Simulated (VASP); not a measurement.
These are PBEsol GGA, VASP's PBE PAW potentials (set 64) (plane waves; VASP 6.6.1) values and carry that method's errors.

VASP input:

INCAR:
```
! general
SYSTEM  =  Na2S
PREC    =  Accurate
ENCUT   =  500
LREAL   =  .FALSE.
LASPH   =  .TRUE.

! electronic loop
EDIFF   =  1E-6   ! SCF stop (eV)
NELM    =  100   ! most electronic steps
ALGO    =  Normal

! smearing
ISMEAR  =  0
SIGMA   =  0.05

! functional
GGA     =  PS

! ions
IBRION  =  2   ! conjugate gradients
NSW     =  40   ! most ionic steps
ISIF    =  3   ! ions, shape and volume
EDIFFG  =  -0.02   ! ionic stop

! output
LWAVE   =  .FALSE.
LCHARG  =  .FALSE.
```

### POSCAR
```
Na2S
1
    0.0000000000     3.2494931774     3.2494931774
    3.2494931774     0.0000000000     3.2494931774
    3.2494931774     3.2494931774    -0.0000000000
Na S
2 1
Direct
  0.2500000000   0.2500000000   0.2500000000
  0.7500000000   0.7500000000   0.7500000000
  0.0000000000   1.0000000000   0.0000000000
```

File KPOINTS:
```
K-points
0
G
  6 6 6
```

POTCAR, in this order: Na_pv S (PBE.64 set). Program: vasp_std.

The resulting files:

File OUTCAR:
```
 ion  position               nearest neighbor table
   1  0.250  0.250  0.250-
   2  0.750  0.750  0.750-
   3  0.000  0.000  0.000-
  LATTYP: Found a face centered cubic cell.
 ALAT       =     6.4989863548
 Subroutine PRICEL returns:
 Original cell was already a primitive cell.
 Subroutine GETGRP returns: Found 48 space group operations
The static configuration has the point symmetry O_h .
The dynamic configuration has the point symmetry O_h .
 Subroutine INISYM returns: Found 48 space group operations
 Subroutine IBZKPT returns following result:
 Found     16 irreducible k-points:

 Following reciprocal coordinates:
            Coordinates               Weight
  0.000000  0.000000  0.000000      1.000000
  0.166667  0.000000  0.000000      8.000000
  0.333333  0.000000  0.000000      8.000000
  0.500000  0.000000  0.000000      4.000000
  0.166667  0.166667  0.000000      6.000000
  0.333333  0.166667  0.000000     24.000000
  0.500000  0.166667  0.000000     24.000000
 -0.333333  0.166667  0.000000     24.000000
 -0.166667  0.166667  0.000000     12.000000
  0.333333  0.333333  0.000000      6.000000
  0.500000  0.333333  0.000000     24.000000
 -0.333333  0.333333  0.000000     12.000000
  0.500000  0.500000  0.000000      3.000000
  0.500000  0.333333  0.166667     24.000000
 -0.333333  0.333333  0.166667     24.000000
 -0.333333  0.500000  0.166667     12.000000
   k-points           NKPTS =     16   k-points in BZ     NKDIM =     16   number of bands    NBANDS=     14
   number of dos      NEDOS =    301   number of ions     NIONS =      3
   total plane-waves  NPLWV =  46656
   dimension x,y,z NGX =    36 NGY =   36 NGZ =   36
   dimension x,y,z NGXF=    72 NGYF=   72 NGZF=   72
   ions per type =               2   1
   PREC   = accura    normal or accurate (medium, high low for compatibility)
...
```

File OSZICAR:
```
       N       E                     dE             d eps       ncg     rms          rms(c)
DAV:   1     0.143268194778E+03    0.14327E+03   -0.10368E+04   448   0.146E+03
DAV:   2     0.801926780942E+00   -0.14247E+03   -0.13980E+03   478   0.358E+02
DAV:   3    -0.109440010029E+02   -0.11746E+02   -0.11691E+02   570   0.100E+02
DAV:   4    -0.111524480183E+02   -0.20845E+00   -0.20834E+00   532   0.146E+01
DAV:   5    -0.111566608310E+02   -0.42128E-02   -0.42127E-02   568   0.208E+00    0.342E+00
DAV:   6    -0.104287184824E+02    0.72794E+00   -0.16123E+00   554   0.739E+00    0.260E+00
DAV:   7    -0.103729261284E+02    0.55792E-01   -0.19950E-01   534   0.241E+00    0.162E+00
DAV:   8    -0.103738461518E+02   -0.92002E-03   -0.13164E-02   472   0.115E+00    0.458E-01
DAV:   9    -0.103738526559E+02   -0.65041E-05   -0.20289E-04   576   0.127E-01    0.435E-01
DAV:  10    -0.103753568455E+02   -0.15042E-02   -0.78305E-03   448   0.541E-01    0.508E-01
DAV:  11    -0.103748541009E+02    0.50274E-03   -0.90513E-04   502   0.201E-01    0.230E-01
DAV:  12    -0.103748280301E+02    0.26071E-04   -0.57531E-05   472   0.474E-02    0.135E-01
DAV:  13    -0.103747880617E+02    0.39968E-04   -0.19281E-04   540   0.968E-02    0.709E-03
DAV:  14    -0.103747885361E+02   -0.47439E-06   -0.77842E-06   478   0.194E-02
   1 F= -.10374789E+02 E0= -.10374789E+02  d E =-.103748E+02
```

File OUTCAR:
```
------------------------ aborting loop because EDIFF is reached ----------------------------------------
  FORCE on cell =-STRESS in cart. coord.  units (eV):
  Direction    XX          YY          ZZ          XY          YZ          ZX
  --------------------------------------------------------------------------------------
  Total        0.0341441      0.0341441      0.0341441     -0.0000000     -0.0000000     -0.0000000
  in kB        0.7971678      0.7971678      0.7971678     -0.0000000     -0.0000000     -0.0000000
  external PRESSURE =       0.7971678 kB  Pullay stress =       0.0000000 kB
  volume of cell :       68.62
      direct lattice vectors                 reciprocal lattice vectors
     0.000000000  3.249493177  3.249493177    -0.153870149  0.153870149  0.153870149
     3.249493177  0.000000000  3.249493177     0.153870149 -0.153870149  0.153870149
     3.249493177  3.249493177  0.000000000     0.153870149  0.153870149 -0.153870149
 POSITION                                       TOTAL-FORCE (eV/Angst)
 -----------------------------------------------------------------------------------
      1.62475      1.62475      1.62475         0.000000      0.000000     -0.000000
      4.87424      4.87424      4.87424        -0.000000     -0.000000      0.000000
      0.00000      0.00000      0.00000         0.000000      0.000000      0.000000
 -----------------------------------------------------------------------------------
    total drift:                                0.000000      0.000000      0.000000
  FREE ENERGIE OF THE ION-ELECTRON SYSTEM (eV)
  ---------------------------------------------------
  free  energy   TOTEN  =       -10.3747885361 eV

  energy  without entropy=      -10.3747885361  energy(sigma->0) =      -10.37478854

 reached required accuracy - stopping structural energy minimisation
```
(Selected blocks of OUTCAR.)

The compound is Na2S in the antifluorite structure. It was relaxed first.
